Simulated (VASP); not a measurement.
# Zn2BrN (P1) in VASP: notebook

One crystal, Zn2BrN, is run at these levels: PBE; tasks: single point.

All numbers are computed with VASP 6.6.1; they aren't measurements. Logs are shortened: lines on timing, memory, paths and dates and some standing lists are left out, and cuts for length are marked.

## Step 1: Starting point

The typed cell holds 16 atoms: a = 6.402 Å, b = 7.443 Å, c = 6.438 Å, α = 89.53°, β = 91.17°, γ = 88.15°.

The cell was built by a generator and needn't be a form met in nature.

## Step 2: Single point, PBE

File INCAR:

```
SYSTEM = Zn2BrN
PREC = Accurate ; ENCUT = 520
EDIFF = 1E-6 ; ISMEAR = -1
SIGMA = 0.05 ; LREAL = Auto
LASPH = .True. ; NELM = 100
ALGO = Normal ; ISIF = 2
LWAVE = .False. ; LCHARG = .False.
GGA = PE ; NBANDS = 86
```

File KPOINTS:

```
regular mesh
0
Gamma
  3 2 3
  0 0 0
```

File POSCAR:

```
Zn2BrN
1.0
    6.4007250000      0.1017840000     -0.0665550000
    0.1226320000      7.4424110000      0.0324270000
   -0.0644190000      0.0260500000      6.4378960000
Zn Br N
8 4 4
Direct
    0.3685643400      0.3328972983      0.6862392525
    0.6182166497      0.6734904265      0.1918571122
    0.1428919400      0.8300278127      0.1726972385
    0.8830942092      0.1795689324      0.6774411164
    0.0325705433      0.4480661795      0.3259184818
    0.9695700614      0.5605774864      0.8187036400
    0.4761927653      0.9504521915      0.8237754534
    0.5394346347      0.0643754618      0.3181397415
    0.5837230514      0.6287073174      0.6343216162
    0.4129722408      0.3701152295      0.1263868880
    0.9272520850      0.1261351155      0.1291824346
    0.0940083224      0.8817530690      0.6221388350
    0.0775980909      0.3714236024      0.6270115870
    0.9299642949      0.6350354608      0.1354938754
    0.4330421264      0.8773560430      0.1323598726
    0.5860599677      0.1411581728      0.6298017062
```

Potentials or basis: VASP PAW PBE potentials, release 64 (Zn, Br, N).

Run with:

```console
$ cat potpaw_PBE.64/Zn/POTCAR potpaw_PBE.64/Br/POTCAR potpaw_PBE.64/N/POTCAR > POTCAR
$ mpirun -np 1 vasp_std > vasp.out
```

OUTCAR:

```text
SYSTEM = Zn2BrN
   PREC = Accurate
   ENCUT = 520
   EDIFF = 1E-6
   ISMEAR = -1
   LREAL = Auto
   LASPH = .True.
   NELM = 100
   ISIF = 2
   GGA = PE

 ion  position               nearest neighbor table
   1  0.369  0.333  0.686-  13 1.91  16 2.00   9 2.66  10 2.86   7 3.03
   2  0.618  0.673  0.192-  15 1.93  14 2.05  10 2.68   9 2.88
   3  0.143  0.830  0.173-  15 1.92  14 2.04  11 2.57
   4  0.883  0.180  0.677-  16 1.95  13 1.95  12 2.59
   5  0.033  0.448  0.326-  14 1.94  13 2.03  11 2.81  10 2.82
   6  0.970  0.561  0.819-  13 2.00  14 2.14   9 2.75  12 2.84
   7  0.476  0.950  0.824-  16 2.03  15 2.08   9 2.77  12 2.81   1 3.03
   8  0.539  0.064  0.318-  15 1.97  16 2.11  10 2.67  11 2.84
   9  0.584  0.629  0.634-   1 2.66   6 2.75   7 2.77   2 2.88
  10  0.413  0.370  0.126-   8 2.67   2 2.68   5 2.82   1 2.86
  11  0.927  0.126  0.129-   3 2.57   5 2.81   8 2.84
  12  0.094  0.882  0.622-   4 2.59   7 2.81   6 2.84
  13  0.078  0.371  0.627-   1 1.91   4 1.95   6 2.00   5 2.03
  14  0.930  0.635  0.135-   5 1.94   3 2.04   2 2.05   6 2.14
  15  0.433  0.877  0.132-   3 1.92   2 1.93   8 1.97   7 2.08
  16  0.586  0.141  0.630-   4 1.95   1 2.00   7 2.03   8 2.11

  LATTYP: Found a triclinic cell.
 ALAT       =     9.1712433939
 B/A-ratio  =     0.6980384146
 C/A-ratio  =     1.6274943241
 COS(alpha) =     0.0014233429
 COS(beta)  =     0.6094864851
 COS(gamma) =     0.7123137560

  Lattice vectors:

 A1 = (   6.4651440000,   0.0757340000,  -6.5044510000)
 A2 = (   6.4007250000,   0.1017840000,  -0.0665550000)
 A3 = (   0.0062060000,  -7.4945110000, -12.9082190000)

Analysis of symmetry for initial positions (statically):
=====================================================================
 Subroutine PRICEL returns:
 Original cell was already a primitive cell.

 Routine SETGRP: Setting up the symmetry group for a
 triclinic supercell.

 Subroutine GETGRP returns: Found  1 space group operations
 (whereof  1 operations were pure point group operations)
 out of a pool of  2 trial point group operations.

The static configuration has the point symmetry C_1 .

Analysis of symmetry for dynamics (positions and initial velocities):
=====================================================================
 Subroutine PRICEL returns:
 Original cell was already a primitive cell.

 Routine SETGRP: Setting up the symmetry group for a
 triclinic supercell.

 Subroutine GETGRP returns: Found  1 space group operations
 (whereof  1 operations were pure point group operations)
 out of a pool of  2 trial point group operations.

The dynamic configuration has the point symmetry C_1 .

 Subroutine INISYM returns: Found  1 space group operations
 (whereof  1 operations are pure point group operations),
 and found     1 'primitive' translations

----------------------------------------------------------------------------------------

                                     Primitive cell

  volume of cell :     306.5628

  direct lattice vectors                    reciprocal lattice vectors
     6.400725000  0.101784000 -0.066555000     0.156289732 -0.002582117  0.001574318
     0.122632000  7.442411000  0.032427000    -0.002143145  0.134402836 -0.000565286
    -0.064419000  0.026050000  6.437896000     0.001626519 -0.000703667  0.155349373

  length of vectors
     6.401880199  7.443491896  6.438270988     0.156318989  0.134421111  0.155359482

  position of ions in fractional coordinates (direct lattice)
     0.368564340  0.332897298  0.686239253
     0.618216650  0.673490427  0.191857112
     0.142891940  0.830027813  0.172697238
     0.883094209  0.179568932  0.677441116
     0.032570543  0.448066180  0.325918482
     0.969570061  0.560577486  0.818703640
[... 8 lines left out ...]
     0.433042126  0.877356043  0.132359873
     0.586059968  0.141158173  0.629801706

  ion indices of the primitive-cell ions
   primitive index   ion index
                 1           1
                 2           2
                 3           3
                 4           4
                 5           5
                 6           6
[... 8 lines left out ...]
                15          15
                16          16

----------------------------------------------------------------------------------------

 KPOINTS: regular mesh

Automatic generation of k-mesh.
 Grid dimensions read from file:
 generate k-points for:    3    2    3

 Generating k-lattice:

  Cartesian coordinates                     Fractional coordinates (reciprocal lattice)
     0.052096577 -0.000860706  0.000524773     0.333333333 -0.000000000  0.000000000
    -0.001071572  0.067201418 -0.000282643     0.000000000  0.500000000  0.000000000
     0.000542173 -0.000234556  0.051783124     0.000000000  0.000000000  0.333333333

  Length of vectors
     0.052106330  0.067210555  0.051786494

  Shift w.r.t. Gamma in fractional coordinates (k-lattice)
     0.000000000  0.000000000  0.000000000

 Subroutine IBZKPT returns following result:
 ===========================================

 Found     10 irreducible k-points:

 Following reciprocal coordinates:
            Coordinates               Weight
  0.000000  0.000000  0.000000      1.000000
  0.333333  0.000000  0.000000      2.000000
 -0.000000  0.500000  0.000000      1.000000
  0.333333  0.500000 -0.000000      2.000000
  0.000000  0.000000  0.333333      2.000000
  0.333333  0.000000  0.333333      2.000000
 -0.333333 -0.000000  0.333333      2.000000
  0.000000  0.500000  0.333333      2.000000
  0.333333  0.500000  0.333333      2.000000
 -0.333333  0.500000  0.333333      2.000000
   k-points           NKPTS =     10   k-points in BZ     NKDIM =     10   number of bands    NBANDS=     86
   number of dos      NEDOS =    301   number of ions     NIONS =     16
   total plane-waves  NPLWV = 129024
   dimension x,y,z NGX =    48 NGY =   56 NGZ =   48
   dimension x,y,z NGXF=    96 NGYF=  112 NGZF=   96
   ions per type =               8   4   4
   NGX,Y,Z   is equivalent  to a cutoff of  12.46, 12.51, 12.39 a.u.
   NGXF,Y,Z  is equivalent  to a cutoff of  24.93, 25.01, 24.79 a.u.
 SYSTEM =  Zn2BrN
   PREC   = accura    normal or accurate (medium, high low for compatibility)
   ISTART =      0    job   : 0-new  1-cont  2-samecut
   ICHARG =      2    charge: 1-file 2-atom 10-const
   ISPIN  =      1    spin polarized calculation?
   LNONCOLLINEAR =      F non collinear calculations
   LSORBIT =      F    spin-orbit coupling
   LASPH  =      T    aspherical Exc in radial PAW
   ENCUT  =  520.0 eV  38.22 Ry    6.18 a.u.  11.90 13.84 11.97*2*pi/ulx,y,z
   NELM   =    100;   NELMIN=  2; NELMDL= -5     # of ELM steps
   EDIFF  = 0.1E-05   stopping-criterion for ELM
   LREAL  =      T    real-space projection
   EDIFFG = 0.1E-04   stopping-criterion for IOM
   NSW    =      0    number of steps for IOM
   IBRION =     -1    ionic relax: 0-MD 1-quasi-New 2-CG
   NFREE  =      0    steps in history (QN), initial steepest desc. (CG)
   ISIF   =      2    stress and relaxation
   ISYM   =      2    0-nonsym 1-usesym 2-fastsym
   POTIM  = 0.5000    time-step for ionic-motion
   TEBEG  =    0.0;   TEEND  =   0.0 temperature during run
   PSTRESS=    0.0 pullay stress
   NELECT =     144.0000    total number of electrons
   NUPDOWN=      -1.0000    fix difference up-down
   EMIN   =  10.00;   EMAX   =-10.00  energy-range for DOS
   EFERMI =   0.00;   METHOD = LEGACY
   ISMEAR =    -1;   SIGMA  =   0.05  broadening in eV -4-tet -1-fermi 0-gaus
   EFERMI_NEDOS =   21; number of points for ismear=-14 and -15
   IALGO  =     38    algorithm
   IMIX   =      4    mixing-type and parameters
     AMIX     =   0.40;   BMIX     =  1.00
     AMIX_MAG =   1.60;   BMIX_MAG =  1.00
  volume/ion in A,a.u.               =      19.16       129.30
  Fermi-wavevector in a.u.,A,eV,Ry     =   1.272592  2.404850 22.034502  1.619490
  Thomas-Fermi vector in A             =   2.405462
   LORBIT       =      0    0 simple, 1 ext, 2 COOP (PROOUT), +10 PAW based schemes
   GGA     = PE    functional components
   LHFCALC =     F    Hartree Fock is set to
   AEXX    =    0.0000 exact exchange contribution
   IVDW    =     0    specifies the selected vdW correction
   LEPSILON=     F    determine dielectric tensor
   LRPA    =     F    only Hartree local field effects (RPA)
 non-spin polarized calculation
  energy-cutoff  :      520.00
  volume of cell :      306.56
 maximum number of plane-waves:      8270
   NGX = 23   NGY = 27   NGZ = 23

 number of electron     143.9999994 magnetization

 Free energy of the ion-electron system (eV)
  ---------------------------------------------------
  ext. energy  EPLUGINS =         0.00000000
  ---------------------------------------------------
  free energy    TOTEN  =       -53.56757682 eV

  energy without entropy =      -53.56757211  energy(sigma->0) =      -53.56757446

 E-fermi :   1.4573     XC(G=0):  -9.5101

 val. band max:        0.9231173217   @ k =   0.0000   0.0000   0.0000
 cond. band min:       1.9691922596   @ k =   0.0000   0.0000   0.0000
 fundamental gap:      1.0460749379
 Fermi energy:         1.4572930251

 k-point     1 :       0.0000    0.0000    0.0000
  band No.  band energies     occupation
      1     -13.9275      2.00000
      2     -13.6469      2.00000
      3     -13.5399      2.00000
      4     -13.3264      2.00000
      5     -12.3112      2.00000
      6     -12.2392      2.00000
[... 76 lines left out ...]
     83       6.8847      0.00000
     84       6.9778      0.00000

 k-point     2 :       0.3333    0.0000    0.0000
  band No.  band energies     occupation
      1     -13.8425      2.00000
      2     -13.6142      2.00000
      3     -13.6007      2.00000
      4     -13.3770      2.00000
      5     -12.2847      2.00000
      6     -12.2370      2.00000
[... 685 lines left out ...]
     83       6.6708      0.00000
     84       6.9724      0.00000

 k-point    10 :      -0.3333    0.5000    0.3333
  band No.  band energies     occupation
      1     -13.7419      2.00000
      2     -13.6795      2.00000
      3     -13.5303      2.00000
      4     -13.4359      2.00000
      5     -12.2765      2.00000
      6     -12.2622      2.00000
[... 76 lines left out ...]
     83       6.7773      0.00000
     84       6.8833      0.00000
 [bands above 84 left out]

------------------------ aborting loop because EDIFF is reached ----------------------------------------

  FORCE on cell =-STRESS in cart. coord.  units (eV):
  Direction    XX          YY          ZZ          XY          YZ          ZX
  --------------------------------------------------------------------------------------
  -------------------------------------------------------------------------------------
  Total       -4.3075736     -1.7990028    -14.3480641     -2.8101847     -0.6719403      1.4346570
  in kB      -22.5125033     -9.4020576    -74.9867255    -14.6867581     -3.5117352      7.4978914
  external PRESSURE =     -35.6337621 kB  Pullay stress =       0.0000000 kB

 VOLUME and BASIS-vectors are now :
 -----------------------------------------------------------------------------
  energy-cutoff  :      520.00
  volume of cell :      306.56
      direct lattice vectors                 reciprocal lattice vectors
     6.400725000  0.101784000 -0.066555000     0.156289732 -0.002582117  0.001574318
     0.122632000  7.442411000  0.032427000    -0.002143145  0.134402836 -0.000565286
    -0.064419000  0.026050000  6.437896000     0.001626519 -0.000703667  0.155349373

 POSITION                                       TOTAL-FORCE (eV/Angst)
 -----------------------------------------------------------------------------------
      2.35570      2.53295      4.40420         0.582954     -0.795472     -0.368620
      4.02727      5.08031      1.21585         1.197593      0.134432     -0.405202
      1.00527      6.19645      1.12921        -0.593835     -0.778630     -0.140856
      5.63082      1.44396      4.30834        -0.401681      0.299427     -0.179814
      0.24243      3.34650      2.11059        -0.038663      0.136885      0.642587
      6.22196      4.29206      5.22438        -0.012110     -0.096722      0.939291
[... 8 lines left out ...]
      2.87085      6.57717      0.85175         0.180425      0.538012     -0.697372
      3.72795      1.12662      4.02017        -0.719893     -0.714927     -0.288339
 -----------------------------------------------------------------------------------
    total drift:                                0.004573      0.002208      0.006351

  FREE ENERGIE OF THE ION-ELECTRON SYSTEM (eV)
  ---------------------------------------------------
  free  energy   TOTEN  =       -53.5675768184 eV

  energy  without entropy=      -53.5675721060  energy(sigma->0) =      -53.56757446
```

Run time: 6.3 min. Hardware: 1 thread of Intel Xeon Platinum 8259CL at 2.50GHz (Skylake/Cascade Lake), shared host; peak memory 0.43 GiB.

What came out:

| Property | Result |
| --- | --- |
| Free energy | -53.5676 eV |
| Pressure | -3.6 GPa |
| Largest force | 1.271 eV/Å |
| Band gap on the k mesh | 1.05 eV, direct |

Forces on the atoms (eV/Å):
```
Zn   0.583 -0.795 -0.369
Zn   1.198  0.134 -0.405
Zn  -0.594 -0.779 -0.141
Zn  -0.402  0.299 -0.180
Zn  -0.039  0.137  0.643
Zn  -0.012 -0.097  0.939
Zn   0.273  0.384  0.382
Zn   0.003 -0.044  0.987
Br   0.128  0.082 -0.024
Br   0.121  0.234  0.037
Br  -0.283  0.162 -0.006
Br   0.087 -0.181  0.192
N   -0.566  0.754 -0.260
N    0.042 -0.115 -0.811
N    0.180  0.538 -0.697
N   -0.720 -0.715 -0.288
```

Stress tensor (GPa, compression positive):
```
-2.25 -1.47  0.75
-1.47 -0.94 -0.35
 0.75 -0.35 -7.50
```

Caveat: the k mesh is coarse (spacing up to 0.42 Å⁻¹), so the values aren't converged; forces of over 1 eV/Å show positions far from the minimum, so gaps and moduli don't describe the material at rest. PBE gaps usually lie below the measured ones, often by a third to a half.

## Step 3: Single point, PBE

File INCAR:

```
PREC = Accurate
ENCUT = 520
EDIFF = 1E-7
ISMEAR = -1
SIGMA = 0.05
LREAL = Auto
LASPH = T
NELM = 100
ALGO = Normal
ISIF = 2
LWAVE = F
LCHARG = F
GGA = PE
NBANDS = 86
```

File KPOINTS:

```
regular mesh
0
Gamma
  3 2 3
```

File POSCAR:

```
Zn2BrN
1.0
    6.4007250000      0.1017840000     -0.0665550000
    0.1226320000      7.4424110000      0.0324270000
   -0.0644190000      0.0260500000      6.4378960000
Zn Br N
8 4 4
Direct
    0.3665811964      0.3303739654      0.6888316889
    0.6204435650      0.6720022795      0.1854362984
    0.1374421249      0.8249098607      0.1725669549
    0.8790476964      0.1794331222      0.6736647410
    0.0334231040      0.4470409759      0.3220109919
    0.9745172109      0.5587855295      0.8261485204
    0.4823337316      0.9526321684      0.8282923052
    0.5389687188      0.0661633696      0.3197550230
    0.5810760530      0.6262898594      0.6385879510
    0.4173607909      0.3726045280      0.1280349978
    0.9227042393      0.1260126317      0.1273579705
    0.0974308256      0.8832963217      0.6208000034
    0.0712198379      0.3755773167      0.6226950840
    0.9314995945      0.6449040648      0.1306387446
    0.4467748478      0.8908345528      0.1348788499
    0.5914479446      0.1386239820      0.6354861368
```

Potentials or basis: VASP PAW PBE potentials, release 64 (Zn, Br, N).

Run with:

```console
$ cat potpaw_PBE.64/Zn/POTCAR potpaw_PBE.64/Br/POTCAR potpaw_PBE.64/N/POTCAR > POTCAR
$ mpirun -np 1 vasp_std > vasp.out
```

Run time: 6.6 min. Hardware: 1 thread of Intel Xeon Platinum 8259CL at 2.50GHz (Skylake/Cascade Lake), shared host; peak memory 0.43 GiB.

Results (log left out):

* Free energy: -53.5387 eV
* Pressure: -3.4 GPa
* Largest force: 1.930 eV/Å
* Band gap on the k mesh: 1.07 eV, direct

Forces in eV/Å, atoms in the order of the input:
```
Zn   0.381 -0.726 -0.533
Zn   0.842  0.563 -0.289
Zn   0.927  0.266 -0.132
Zn   0.300  0.530 -0.106
Zn  -0.182  0.420  0.421
Zn  -0.101 -0.029  0.570
Zn   0.267  0.349  0.369
Zn   0.362  0.423  1.703
Br   0.149  0.097 -0.064
Br   0.030  0.370  0.035
Br  -0.038  0.316  0.039
Br   0.075 -0.143  0.179
N   -0.037  0.425  0.088
N   -0.115 -1.305 -0.580
N   -1.257 -1.009 -1.062
N   -1.601 -0.548 -0.635
```

Stress tensor (GPa, compression positive):
```
-2.65 -0.68  0.92
-0.68 -0.63 -0.04
 0.92 -0.04 -7.02
```

Levels at points of the mesh, in eV from the valence-band top:
| k point | band 68 | band 69 | band 70 | band 71 | band 72 | band 73 | band 74 | band 75 | band 76 | band 77 |
| --- | --- | --- | --- | --- | --- | --- | --- | --- | --- | --- |
| (0.00, 0.00, 0.00) | -0.73 | -0.39 | -0.26 | -0.18 | 0.00 | 1.07 | 3.19 | 3.69 | 4.13 | 4.37 |
| (0.00, 0.50, 0.00) | -1.22 | -0.79 | -0.63 | -0.42 | -0.36 | 2.76 | 2.88 | 4.42 | 4.54 | 4.63 |

Caveat: the k mesh is coarse (spacing up to 0.42 Å⁻¹), so the values aren't converged; forces of over 1 eV/Å show positions far from the minimum, so gaps and moduli don't describe the material at rest.

## Step 4: Single point, PBE

File INCAR:

```
PREC = Accurate ; ENCUT = 520
EDIFF = 1E-6 ; ISMEAR = -1
SIGMA = 0.05 ; LREAL = Auto
LASPH = True ; NELM = 100
ALGO = Normal ; ISIF = 2
LWAVE = False ; LCHARG = False
GGA = PE ; NBANDS = 86
```

KPOINTS is that of step 3.

File POSCAR:

```
Zn2BrN
1.0
    6.4007250000      0.1017840000     -0.0665550000
    0.1226320000      7.4424110000      0.0324270000
   -0.0644190000      0.0260500000      6.4378960000
Zn Br N
8 4 4
Direct
    0.3674679726      0.3253703516      0.6907008200
    0.6248044545      0.6717271998      0.1774281167
    0.1348055288      0.8207680698      0.1743049182
    0.8733093846      0.1798871740      0.6704719841
    0.0352934049      0.4463517725      0.3193993975
    0.9799286760      0.5568951226      0.8339175897
    0.4877812370      0.9562280912      0.8332902041
    0.5391486168      0.0675303206      0.3248328694
    0.5787589514      0.6226327939      0.6416677418
    0.4229089028      0.3757754458      0.1298014804
    0.9190850741      0.1268076330      0.1258089158
    0.1018791273      0.8845014764      0.6212214108
    0.0652880886      0.3837836358      0.6192001699
    0.9320086604      0.6429018824      0.1239304669
    0.4480367271      0.8963576771      0.1260189500
    0.5809811795      0.1328782353      0.6346246289
```

Run with:

```console
$ cat potpaw_PBE.64/Zn/POTCAR potpaw_PBE.64/Br/POTCAR potpaw_PBE.64/N/POTCAR > POTCAR
$ mpirun -np 1 vasp_std > vasp.out
```

It took 6.1 min on 1 thread of Intel Xeon Platinum 8259CL at 2.50GHz (Skylake/Cascade Lake), shared host; peak memory 0.43 GiB.

The run converged. Its results:

```yaml
Free_energy: -53.7143 eV
Pressure: -3.4 GPa
Largest_force: 1.661 eV/Å
Band_gap_on_the_k_mesh: 1.12 eV, direct
```

Forces on the atoms (eV/Å):
```
Zn  -0.305 -0.271 -0.656
Zn   0.447  0.874 -0.266
Zn   1.255  0.650 -0.197
Zn   0.266  0.639 -0.185
Zn  -0.259  0.484  0.396
Zn  -0.178 -0.081  0.085
Zn   0.059  0.112  0.215
Zn   0.076 -0.053  1.211
Br   0.138  0.104 -0.133
Br  -0.095  0.308  0.018
Br   0.072  0.287  0.061
Br  -0.113 -0.028  0.057
N    0.341 -0.257  0.422
N   -0.046 -1.319 -0.221
N   -1.098 -1.244 -0.075
N   -0.560 -0.205 -0.732
```

Stress tensor (GPa, compression positive):
```
-3.22 -0.64  0.68
-0.64 -0.73 -0.28
 0.68 -0.28 -6.12
```

Levels at points of the mesh, in eV from the valence-band top:
```csv
k point,band 68,band 69,band 70,band 71,band 72,band 73,band 74,band 75,band 76,band 77
"(0.00, 0.00, 0.00)",-0.74,-0.39,-0.21,-0.16,0.00,1.12,3.22,3.75,4.23,4.31
"(0.00, 0.50, 0.00)",-1.07,-0.83,-0.66,-0.38,-0.36,2.80,2.93,4.37,4.54,4.71
```

Caveat: the k mesh is coarse (spacing up to 0.42 Å⁻¹), so the values aren't converged; forces of over 1 eV/Å show positions far from the minimum, so gaps and moduli don't describe the material at rest.
